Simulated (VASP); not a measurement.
Computed with PBE GGA, VASP's PBE PAW potentials (set 64) (plane waves; VASP).

Input for VASP

### INCAR
```
SYSTEM  =  KBr
PREC  =  Accurate; ENCUT  =  500; LREAL  =  F
LASPH  =  T
EDIFF  =  1E-6; NELM  =  100; ALGO  =  Normal
LMAXMIX  =  4
ISMEAR  =  0; SIGMA  =  0.05
GGA  =  PE
IBRION  =  2; NSW  =  40; ISIF  =  3
EDIFFG  =  -0.02; PSTRESS  =  100
LWAVE  =  F; LCHARG  =  F
```

**KPOINTS**
```
Automatic mesh
0
Gamma
7 7 7
0 0 0
```

POSCAR:
```
KBr
1
   -0.0000000000     3.1197351240     3.1197351240
    3.1197351240    -0.0000000000     3.1197351240
    3.1197351240     3.1197351240     0.0000000000
K Br
1 1
Direct
  0.0000000000   1.0000000000   0.0000000000
  0.5000000000   0.5000000000   0.5000000000
```

POTCAR, in this order: K_sv Br (PBE.64 set). Program: vasp_std.

The resulting files:

File OSZICAR:
```
       N       E                     dE             d eps       ncg     rms          rms(c)
DAV:   1     0.973883807137E+02    0.97388E+02   -0.69974E+03   480   0.116E+03
DAV:   2    -0.452472494573E+00   -0.97841E+02   -0.90108E+02   592   0.267E+02
DAV:   3    -0.599568403453E+01   -0.55432E+01   -0.55196E+01   632   0.589E+01
DAV:   4    -0.618129346288E+01   -0.18561E+00   -0.18543E+00   808   0.984E+00
DAV:   5    -0.618271779231E+01   -0.14243E-02   -0.14243E-02   628   0.963E-01    0.439E+00
DAV:   6    -0.603609087554E+01    0.14663E+00   -0.24627E-01   580   0.284E+00    0.316E+00
DAV:   7    -0.602816266301E+01    0.79282E-02   -0.13758E-01   600   0.231E+00    0.126E+00
DAV:   8    -0.603471476178E+01   -0.65521E-02   -0.15018E-02   616   0.109E+00    0.145E-01
DAV:   9    -0.603504214042E+01   -0.32738E-03   -0.36912E-04   612   0.149E-01    0.838E-02
DAV:  10    -0.603546762106E+01   -0.42548E-03   -0.52048E-04   520   0.164E-01    0.280E-02
DAV:  11    -0.603547261391E+01   -0.49928E-05   -0.16180E-05   632   0.327E-02    0.530E-03
DAV:  12    -0.603547395375E+01   -0.13398E-05   -0.29907E-06   560   0.146E-02    0.317E-03
DAV:  13    -0.603547407170E+01   -0.11794E-06   -0.14672E-07   444   0.308E-03
   1 F= -.22451828E+01 E0= -.22451828E+01  d E =-.224518E+01
       N       E                     dE             d eps       ncg     rms          rms(c)
DAV:   1    -0.752899347007E+01   -0.14935E+01   -0.44699E+01   616   0.688E+01    0.916E+00
DAV:   2    -0.600596444903E+01    0.15230E+01   -0.30597E+00   516   0.181E+01    0.342E+00
DAV:   3    -0.562490564608E+01    0.38106E+00   -0.13981E+00   864   0.100E+01    0.194E+00
DAV:   4    -0.563380766599E+01   -0.89020E-02   -0.19945E-02   760   0.103E+00    0.119E+00
DAV:   5    -0.564244581162E+01   -0.86381E-02   -0.18884E-02   752   0.565E-01    0.158E-01
DAV:   6    -0.564286251343E+01   -0.41670E-03   -0.53991E-04   588   0.202E-01    0.550E-02
DAV:   7    -0.564292229561E+01   -0.59782E-04   -0.84044E-05   772   0.607E-02    0.157E-02
DAV:   8    -0.564292702942E+01   -0.47338E-05   -0.60998E-06   748   0.289E-02    0.761E-03
DAV:   9    -0.564292632096E+01    0.70846E-06   -0.35839E-07   400   0.636E-03
   2 F= -.23494985E+01 E0= -.23494985E+01  d E =-.104316E+00
       N       E                     dE             d eps       ncg     rms          rms(c)
DAV:   1    -0.580282341698E+01   -0.15990E+00   -0.15320E+00   572   0.128E+01    0.159E+00
DAV:   2    -0.575341045581E+01    0.49413E-01   -0.11801E-01   592   0.339E+00    0.731E-01
DAV:   3    -0.573885226482E+01    0.14558E-01   -0.43871E-02   824   0.182E+00    0.574E-01
DAV:   4    -0.573927124296E+01   -0.41898E-03   -0.10956E-03   828   0.232E-01    0.231E-01
DAV:   5    -0.573936718640E+01   -0.95943E-04   -0.13317E-03   828   0.219E-01    0.402E-02
DAV:   6    -0.573935633277E+01    0.10854E-04   -0.21461E-05   692   0.463E-02    0.150E-02
DAV:   7    -0.573935521884E+01    0.11139E-05   -0.71276E-06   680   0.169E-02    0.272E-03
DAV:   8    -0.573935471104E+01    0.50780E-06   -0.20103E-07   348   0.601E-03
   3 F= -.23563804E+01 E0= -.23563804E+01  d E =-.111198E+00
```

**OUTCAR**
```
------------------------ aborting loop because EDIFF is reached ----------------------------------------
  FORCE on cell =-STRESS in cart. coord.  units (eV):
  Direction    XX          YY          ZZ          XY          YZ          ZX
  --------------------------------------------------------------------------------------
  Total        3.3901117      3.3901117      3.3901117      0.0000000      0.0000000      0.0000000
  in kB      100.2109779    100.2109779    100.2109779      0.0000000      0.0000000      0.0000000
  external PRESSURE =       0.2109779 kB  Pullay stress =     100.0000000 kB
  volume of cell :       54.20
      direct lattice vectors                 reciprocal lattice vectors
     0.000000000  3.003722197  3.003722197    -0.166460134  0.166460134  0.166460134
     3.003722197 -0.000000000  3.003722197     0.166460134 -0.166460134  0.166460134
     3.003722197  3.003722197  0.000000000     0.166460134  0.166460134 -0.166460134
  FREE ENERGIE OF THE ION-ELECTRON SYSTEM (eV)
  ---------------------------------------------------
  free  energy   TOTEN  =        -5.7393547110 eV

  energy  without entropy=       -5.7393547110  energy(sigma->0) =       -5.73935471
  enthalpy is  TOTEN    =        -2.3563803606 eV   P V=        3.3829743504

 reached required accuracy - stopping structural energy minimisation
```
(Selected blocks of OUTCAR.)

**CONTCAR**
```
KBr
   1.00000000000000
     0.0000000000000000    3.0037221969081354    3.0037221969081354
     3.0037221969081354   -0.0000000000000000    3.0037221969081354
     3.0037221969081354    3.0037221969081354    0.0000000000000000
  K               Br
     1     1
Direct
     0.0000000000000000    0.0000000000000000    0.0000000000000000
     0.5000000000000000    0.5000000000000000    0.5000000000000000
```

Energy and stress use the plane-wave basis of the starting cell.

The compound is KBr in the rock salt structure. This run relaxes it under an external pressure of 10 GPa, where real KBr has the CsCl structure, so the rock salt cell here isn't the stable phase, and whether it is even metastable wasn't tested. Symmetry was kept, so distortions that lower it aren't found.
